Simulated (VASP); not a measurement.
Given:

```
Al31Mg
1.0
    8.07153     0.00000     0.00000
    0.00000     8.07153     0.00000
    0.00000     0.00000     8.07153
Al Mg
31 1
Cartesian
  4.03577   0.00000   0.00000
  6.05365   2.01788   0.00000
  6.05365   0.00000   2.01788
  0.00000   0.00000   0.00000
  2.01788   2.01788   0.00000
  4.03577   4.03577   0.00000
  6.05365   6.05365   0.00000
  2.01788   0.00000   2.01788
  4.06600   2.06474   2.00124
  6.05150   4.00377   2.05800
  4.03577   0.00000   4.03577
  6.06317   1.97205   4.06812
  6.05365   0.00000   6.05365
  0.00000   4.03577   0.00000
  2.01788   6.05365   0.00000
  0.00000   2.01788   2.01788
  2.03820   3.98980   2.03579
  4.02770   6.09380   2.06224
  0.00000   0.00000   4.03577
  2.02658   2.00108   4.03330
  6.08983   6.03731   4.05478
  2.01788   0.00000   6.05365
  4.04548   2.06173   6.10004
  6.08756   4.07817   6.06204
  0.00000   6.05365   2.01788
  0.00000   4.03577   4.03577
  2.01641   6.03607   3.99964
  0.00000   2.01788   6.05365
  2.00059   3.99647   6.02575
  4.05218   6.02307   6.01596
  0.00000   6.05365   6.05365
  4.03010   4.05869   4.04868
```

Level of theory: PBE GGA, VASP's PBE PAW potentials (set 64) (plane waves; VASP 6.6.1). Run with PREC = Normal, LREAL = Auto, ISYM = 0, EDIFF = 1E-5, 400 eV cut-off, 3×3×3 Γ-centred mesh, first-order Methfessel-Paxton smearing of 0.10 eV, potentials Al Mg.

Problem. The ions are relaxed. Predict the relaxed structure.

Solution. 
```
Al31Mg
1.0
    8.07153     0.00000     0.00000
    0.00000     8.07153     0.00000
    0.00000     0.00000     8.07153
Al Mg
31 1
Direct
  0.50046   0.99976   0.00041
  0.75115   0.24971   0.00044
  0.75099   0.99992   0.24993
  0.00034   0.99984   0.00023
  0.24967   0.24951   0.00033
  0.50042   0.50038   0.00044
  0.75061   0.75051   0.00060
  0.24991   0.99976   0.24947
  0.50064   0.24609   0.24643
  0.75408   0.49999   0.24683
  0.50046   0.00009   0.50048
  0.75405   0.24591   0.50097
  0.75069   0.99975   0.75116
  0.00058   0.49971   0.00046
  0.25013   0.75027   0.00022
  0.00044   0.24915   0.25006
  0.24710   0.49951   0.24670
  0.50043   0.75375   0.24723
  0.00060   0.99957   0.50022
  0.24717   0.24594   0.50019
  0.75444   0.75360   0.50044
  0.25009   0.99980   0.75063
  0.50067   0.24647   0.75471
  0.75455   0.50026   0.75427
  0.00056   0.75017   0.24954
  0.00047   0.49942   0.50023
  0.24675   0.75313   0.49999
  0.00046   0.24887   0.75071
  0.24656   0.49969   0.75394
  0.50017   0.75356   0.75371
  0.00062   0.75033   0.75083
  0.50088   0.49959   0.50068
```

Problem. How much energy does the relaxation gain?

Solution. The energy (σ→0) changes by -4.8 meV/atom, in 9 ionic steps. In the starting structure Mg and its twelve nearest neighbours are shifted irregularly off their lattice sites, so the gain includes undoing these shifts and isn't the relaxation energy from ideal fcc sites. The cell is held fixed.

| step | E(σ→0) (eV) | max force (eV/Å) | pressure (GPa) | volume (Å³) |
|---|---|---|---|---|
| 1 | -117.9203 | 0.551 | 1.20 | 525.86 |
| 2 | -117.9991 | 0.376 | 1.17 | 525.86 |
| 3 | -118.0583 | 0.120 | 1.22 | 525.86 |
| 4 | -118.0584 | 0.115 | 1.22 | 525.86 |
| 5 | -118.0669 | 0.068 | 1.22 | 525.86 |
| 6 | -118.0705 | 0.059 | 1.23 | 525.86 |
| 7 | -118.0725 | 0.037 | 1.23 | 525.86 |
| 8 | -118.0735 | 0.031 | 1.23 | 525.86 |
| 9 | -118.0741 | 0.018 | 1.22 | 525.86 |

The cell is a supercell with a defect, built from Al (fcc): Mg_Al. The run is not spin-polarised, so no state with unpaired spins was tried.
